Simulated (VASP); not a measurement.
```
TlI
1.0
    2.36827    -6.73322     0.00000
    2.36827     6.73322     0.00000
    0.00000     0.00000     5.28953
Tl I
2 2
Direct
  0.38355   0.61645   0.75000
  0.61645   0.38355   0.25000
  0.13368   0.86632   0.75000
  0.86632   0.13368   0.25000
```

Level of theory: PBE GGA, VASP's PBE PAW potentials (set 64) (plane waves; VASP 6.6.1). Run with 400 eV cut-off, 5×5×4 Γ-centred mesh, Gaussian smearing of 0.050 eV, potentials Tl_d I.

Problem. Estimate the energy per atom (σ→0).

Solution. 
```yaml
energy per atom (σ→0): -244.4 kJ/mol of atoms
```

Total energies compare only between runs with the same potentials, cut-off and functional.

The structure comes from a computed database's TlI entry (Cmcm); how it stands against other phases isn't given here. It was relaxed first, which changed the volume by +5 %.
